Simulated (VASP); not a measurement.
# NaPF6 (P1) in VASP: single point with PBEsol

Aim: the single point of NaPF6 with PBEsol.

Program: VASP 6.6.1. These are calculated values, not measurements. Logs are shortened: lines on timing, memory, paths and dates and some standing lists are left out, and cuts for length are marked.

## 1. The cell of the first run

The typed cell holds 8 atoms: a = 4.881 Å, b = 4.952 Å, c = 5.584 Å, α = 112.76°, β = 111.15°, γ = 91.10°.

## 2. Single point, PBEsol

Input file INCAR:

```
PREC     = Accurate       # precision mode
ENCUT    = 520            # plane-wave cutoff, eV
EDIFF    = 1E-7           # SCF threshold, eV
ISMEAR   = -1             # smearing method
SIGMA    = 0.05           # smearing width, eV
LREAL    = F              # projectors in reciprocal space
LASPH    = T              # aspherical terms in the spheres
NELM     = 100            # most SCF steps
ALGO     = Normal         # electronic algorithm
ISIF     = 2              # what is computed and relaxed
LWAVE    = F              # write WAVECAR
LCHARG   = T              # write CHGCAR
GGA      = PS             # functional
LELF     = T              # ELF
LVHAR    = T            
NBANDS   = 37             # bands
```

Input file KPOINTS:

```
Automatic mesh
0
Gamma
  4 4 4
```

Input file POSCAR:

```
NaPF6
1.0
    3.4868317378      2.6836362532      2.1137356630
   -3.5328562926      2.7648565408      2.0980192872
    0.0584469028     -5.2462274930      1.9119035017
Na P F
1 1 6
Direct
    0.6261897562      0.6294206449      0.3269921987
   -0.0134481865     -0.0109149841      0.0248404445
    0.9036697495      0.2340770787      0.2699284424
    0.2627378741      0.9397726352      0.2648433697
    0.2080818865      0.2519207601      1.0427031411
    0.0634479352      0.7435108638      0.7772698551
    0.7098820626      0.0345988638      0.7829689353
    0.7657551844      0.7277554309      0.0123675206
```

Potentials or basis: VASP PAW PBE potentials, release 64 (Na_pv, P, F).

On the command line:

```
cat potpaw_PBE.64/Na_pv/POTCAR potpaw_PBE.64/P/POTCAR potpaw_PBE.64/F/POTCAR > POTCAR
mpirun -np 1 vasp_std > vasp.out
```

OUTCAR:

```text
PREC = Accurate
   ENCUT = 520
   EDIFF = 1E-7
   ISMEAR = -1
   LREAL = F
   LASPH = T
   NELM = 100
   ISIF = 2
   GGA = PS

 ion  position               nearest neighbor table
   1  0.626  0.629  0.327-   8 2.30   5 2.32
   2  0.987  0.989  0.025-   6 1.62   7 1.62   4 1.62   5 1.63   3 1.63   8 1.63
   3  0.904  0.234  0.270-   2 1.63
   4  0.263  0.940  0.265-   2 1.62
   5  0.208  0.252  0.043-   2 1.63   1 2.32
   6  0.063  0.744  0.777-   2 1.62
   7  0.710  0.035  0.783-   2 1.62
   8  0.766  0.728  0.012-   2 1.63   1 2.30

  LATTYP: Found a triclinic cell.
 ALAT       =     4.8813704592
 B/A-ratio  =     1.4381566692
 C/A-ratio  =     1.2551824557
 COS(alpha) =     0.0038829165
 COS(beta)  =     0.4523813741
 COS(gamma) =     0.7088733173

  Lattice vectors:

 A1 = (  -3.4868317378,  -2.6836362532,  -2.1137356630)
 A2 = (  -7.0196880304,   0.0812202876,  -0.0157163758)
 A3 = (  -0.0124223480,  -0.2022653010,  -6.1236584519)

Analysis of symmetry for initial positions (statically):
=====================================================================
 Subroutine PRICEL returns:
 Original cell was already a primitive cell.

 Routine SETGRP: Setting up the symmetry group for a
 triclinic supercell.

 Subroutine GETGRP returns: Found  1 space group operations
 (whereof  1 operations were pure point group operations)
 out of a pool of  2 trial point group operations.

The static configuration has the point symmetry C_1 .

Analysis of symmetry for dynamics (positions and initial velocities):
=====================================================================
 Subroutine PRICEL returns:
 Original cell was already a primitive cell.

 Routine SETGRP: Setting up the symmetry group for a
 triclinic supercell.

 Subroutine GETGRP returns: Found  1 space group operations
 (whereof  1 operations were pure point group operations)
 out of a pool of  2 trial point group operations.

The dynamic configuration has the point symmetry C_1 .

 Subroutine INISYM returns: Found  1 space group operations
 (whereof  1 operations are pure point group operations),
 and found     1 'primitive' translations

----------------------------------------------------------------------------------------

                                     Primitive cell

  volume of cell :     114.1007

  direct lattice vectors                    reciprocal lattice vectors
     3.486831738  2.683636253  2.113735663     0.142793335  0.060272203  0.161020606
    -3.532856293  2.764856541  2.098019287    -0.142155007  0.057343576  0.161695380
     0.058446903 -5.246227493  1.911903502    -0.001874267 -0.129560636  0.167584282

  length of vectors
     4.881370459  4.952493332  5.584057123     0.223495661  0.222804237  0.211834753

  position of ions in fractional coordinates (direct lattice)
     0.626189756  0.629420645  0.326992199
     0.986551814  0.989085016  0.024840445
     0.903669749  0.234077079  0.269928442
     0.262737874  0.939772635  0.264843370
     0.208081886  0.251920760  0.042703141
     0.063447935  0.743510864  0.777269855
     0.709882063  0.034598864  0.782968935
     0.765755184  0.727755431  0.012367521

  ion indices of the primitive-cell ions
   primitive index   ion index
                 1           1
                 2           2
                 3           3
                 4           4
                 5           5
                 6           6
                 7           7
                 8           8

----------------------------------------------------------------------------------------

 KPOINTS: Automatic mesh

Automatic generation of k-mesh.
 Grid dimensions read from file:
 generate k-points for:    4    4    4

 Generating k-lattice:

  Cartesian coordinates                     Fractional coordinates (reciprocal lattice)
     0.035698334  0.015068051  0.040255152     0.250000000  0.000000000  0.000000000
    -0.035538752  0.014335894  0.040423845    -0.000000000  0.250000000  0.000000000
    -0.000468567 -0.032390159  0.041896070     0.000000000 -0.000000000  0.250000000

  Length of vectors
     0.055873915  0.055701059  0.052958688

  Shift w.r.t. Gamma in fractional coordinates (k-lattice)
     0.000000000  0.000000000  0.000000000

 Subroutine IBZKPT returns following result:
 ===========================================

 Found     36 irreducible k-points:

 Following reciprocal coordinates:
            Coordinates               Weight
  0.000000  0.000000  0.000000      1.000000
  0.250000 -0.000000 -0.000000      2.000000
  0.500000 -0.000000 -0.000000      1.000000
  0.000000  0.250000  0.000000      2.000000
  0.250000  0.250000 -0.000000      2.000000
  0.500000  0.250000 -0.000000      2.000000
[... 16 lines left out ...]
  0.000000 -0.250000  0.250000      2.000000
  0.250000 -0.250000  0.250000      2.000000
 [... further k-points ...]
   k-points           NKPTS =     36   k-points in BZ     NKDIM =     36   number of bands    NBANDS=     37
   number of dos      NEDOS =    301   number of ions     NIONS =      8
   total plane-waves  NPLWV =  60480
   dimension x,y,z NGX =    36 NGY =   40 NGZ =   42
   dimension x,y,z NGXF=    72 NGYF=   80 NGZF=   84
   ions per type =               1   1   6
   NGX,Y,Z   is equivalent  to a cutoff of  12.26, 13.43, 12.50 a.u.
   NGXF,Y,Z  is equivalent  to a cutoff of  24.52, 26.85, 25.01 a.u.
 SYSTEM =  unknown system
   PREC   = accura    normal or accurate (medium, high low for compatibility)
   ISTART =      0    job   : 0-new  1-cont  2-samecut
   ICHARG =      2    charge: 1-file 2-atom 10-const
   ISPIN  =      1    spin polarized calculation?
   LNONCOLLINEAR =      F non collinear calculations
   LSORBIT =      F    spin-orbit coupling
   LASPH  =      T    aspherical Exc in radial PAW
   ENCUT  =  520.0 eV  38.22 Ry    6.18 a.u.   9.08  9.21 10.38*2*pi/ulx,y,z
   NELM   =    100;   NELMIN=  2; NELMDL= -5     # of ELM steps
   EDIFF  = 0.1E-06   stopping-criterion for ELM
   LREAL  =      F    real-space projection
   EDIFFG = 0.1E-05   stopping-criterion for IOM
   NSW    =      0    number of steps for IOM
   IBRION =     -1    ionic relax: 0-MD 1-quasi-New 2-CG
   NFREE  =      0    steps in history (QN), initial steepest desc. (CG)
   ISIF   =      2    stress and relaxation
   ISYM   =      2    0-nonsym 1-usesym 2-fastsym
   POTIM  = 0.5000    time-step for ionic-motion
   TEBEG  =    0.0;   TEEND  =   0.0 temperature during run
   PSTRESS=    0.0 pullay stress
   NELECT =      54.0000    total number of electrons
   NUPDOWN=      -1.0000    fix difference up-down
   EMIN   =  10.00;   EMAX   =-10.00  energy-range for DOS
   EFERMI =   0.00;   METHOD = LEGACY
   ISMEAR =    -1;   SIGMA  =   0.05  broadening in eV -4-tet -1-fermi 0-gaus
   EFERMI_NEDOS =   21; number of points for ismear=-14 and -15
   IALGO  =     38    algorithm
   IMIX   =      4    mixing-type and parameters
     AMIX     =   0.40;   BMIX     =  1.00
     AMIX_MAG =   1.60;   BMIX_MAG =  1.00
  volume/ion in A,a.u.               =      14.26        96.25
  Fermi-wavevector in a.u.,A,eV,Ry     =   1.275782  2.410879 22.145123  1.627621
  Thomas-Fermi vector in A             =   2.408475
   LORBIT       =      0    0 simple, 1 ext, 2 COOP (PROOUT), +10 PAW based schemes
   GGA     = PS    functional components
   LHFCALC =     F    Hartree Fock is set to
   AEXX    =    0.0000 exact exchange contribution
   IVDW    =     0    specifies the selected vdW correction
   LEPSILON=     F    determine dielectric tensor
   LRPA    =     F    only Hartree local field effects (RPA)
 non-spin polarized calculation
  energy-cutoff  :      520.00
  volume of cell :      114.10
 maximum number of plane-waves:      3086
   NGX = 19   NGY = 19   NGZ = 21

 number of electron      53.9999980 magnetization

 Free energy of the ion-electron system (eV)
  ---------------------------------------------------
  ext. energy  EPLUGINS =         0.00000000
  ---------------------------------------------------
  free energy    TOTEN  =       -40.89338161 eV

  energy without entropy =      -40.89338161  energy(sigma->0) =      -40.89338161

 E-fermi :  -2.0695     XC(G=0):  -8.1702

 val. band max:       -3.2351630106   @ k =   0.0000   0.0000   0.0000
 cond. band min:       4.0171645027   @ k =   0.0000   0.0000   0.0000
 fundamental gap:      7.2523275133
 Fermi energy:        -2.0694528067

 k-point     1 :       0.0000    0.0000    0.0000
  band No.  band energies     occupation
      1     -26.7131      2.00000
      2     -24.5847      2.00000
      3     -24.5584      2.00000
      4     -24.5171      2.00000
      5     -23.7172      2.00000
      6     -23.7054      2.00000
[... 29 lines left out ...]
     36      11.7546      0.00000
     37      12.3852      0.00000

 k-point     2 :       0.2500   -0.0000   -0.0000
  band No.  band energies     occupation
      1     -26.6962      2.00000
      2     -24.6030      2.00000
      3     -24.5694      2.00000
      4     -24.5246      2.00000
      5     -23.7189      2.00000
      6     -23.6831      2.00000
[... 29 lines left out ...]
     36      12.1024      0.00000
     37      12.3660      0.00000

 k-point     3 :       0.5000   -0.0000   -0.0000
  band No.  band energies     occupation
      1     -26.6788      2.00000
      2     -24.6311      2.00000
      3     -24.5831      2.00000
      4     -24.5183      2.00000
      5     -23.7280      2.00000
      6     -23.6551      2.00000
[... 29 lines left out ...]
     36      12.0996      0.00000
     37      12.3713      0.00000
[... 761 lines left out ...]
 k-point    23 :       0.0000   -0.2500    0.2500
  band No.  band energies     occupation
      1     -26.6937      2.00000
      2     -24.6042      2.00000
      3     -24.5812      2.00000
      4     -24.5209      2.00000
      5     -23.7172      2.00000
      6     -23.6819      2.00000
[... 29 lines left out ...]
     36      11.9517      0.00000
     37      12.2887      0.00000

 k-point    24 :       0.2500   -0.2500    0.2500
  band No.  band energies     occupation
      1     -26.6761      2.00000
      2     -24.6273      2.00000
      3     -24.5838      2.00000
      4     -24.5357      2.00000
      5     -23.7198      2.00000
      6     -23.6542      2.00000
[... 29 lines left out ...]
     36      12.0448      0.00000
     37      12.6555      0.00000

 [... further k-points ...]

------------------------ aborting loop because EDIFF is reached ----------------------------------------

  FORCE on cell =-STRESS in cart. coord.  units (eV):
  Direction    XX          YY          ZZ          XY          YZ          ZX
  --------------------------------------------------------------------------------------
  -------------------------------------------------------------------------------------
  Total        0.2315650      0.2722995      0.2483557      0.0083060     -0.0318516     -0.0037464
  in kB        3.2515840      3.8235695      3.4873555      0.1166313     -0.4472529     -0.0526063
  external PRESSURE =       3.5208363 kB  Pullay stress =       0.0000000 kB

 VOLUME and BASIS-vectors are now :
 -----------------------------------------------------------------------------
  energy-cutoff  :      520.00
  volume of cell :      114.10
      direct lattice vectors                 reciprocal lattice vectors
     3.486831738  2.683636253  2.113735663     0.142793335  0.060272203  0.161020606
    -3.532856293  2.764856541  2.098019287    -0.142155007  0.057343576  0.161695380
     0.058446903 -5.246227493  1.911903502    -0.001874267 -0.129560636  0.167584282

 POSITION                                       TOTAL-FORCE (eV/Angst)
 -----------------------------------------------------------------------------------
     -0.02112      1.70525      3.26931        -0.000250      0.000062     -0.006591
     -0.05290      5.25191      4.20792        -0.001544     -0.014353      0.018508
      2.33976      1.65620      2.91729        -0.112087     -0.075605      0.073199
     -2.38848      1.91400      3.03337         0.114278     -0.060099      0.087581
     -0.16196      1.03091      1.05001        -0.013788      0.112958      0.106277
     -2.36006     -1.85176      3.18008         0.113403      0.087037     -0.088957
      2.39877     -2.10691      3.07005        -0.112217      0.066989     -0.100653
      0.09973      4.00226      3.16909         0.012205     -0.116988     -0.089365
 -----------------------------------------------------------------------------------
    total drift:                               -0.000704     -0.000103      0.000719

  FREE ENERGIE OF THE ION-ELECTRON SYSTEM (eV)
  ---------------------------------------------------
  free  energy   TOTEN  =       -40.8933816095 eV

  energy  without entropy=      -40.8933816094  energy(sigma->0) =      -40.89338161
```

It took 73 s on 1 thread of Intel Xeon Platinum 8559C (Emerald Rapids), shared host; peak memory 0.28 GiB.

Results:

| Property | Result |
| --- | --- |
| Free energy | -40.8934 eV |
| Pressure | 0.4 GPa |
| Largest force | 0.168 eV/Å |
| Band gap on the k mesh | 7.25 eV |

Forces on the atoms (eV/Å):
```
Na   0.000  0.000 -0.007
P   -0.002 -0.014  0.019
F   -0.112 -0.076  0.073
F    0.114 -0.060  0.088
F   -0.014  0.113  0.106
F    0.113  0.087 -0.089
F   -0.112  0.067 -0.101
F    0.012 -0.117 -0.089
```

Caveat: the PAW data sets were made with another functional, which shifts forces and pressure a little.
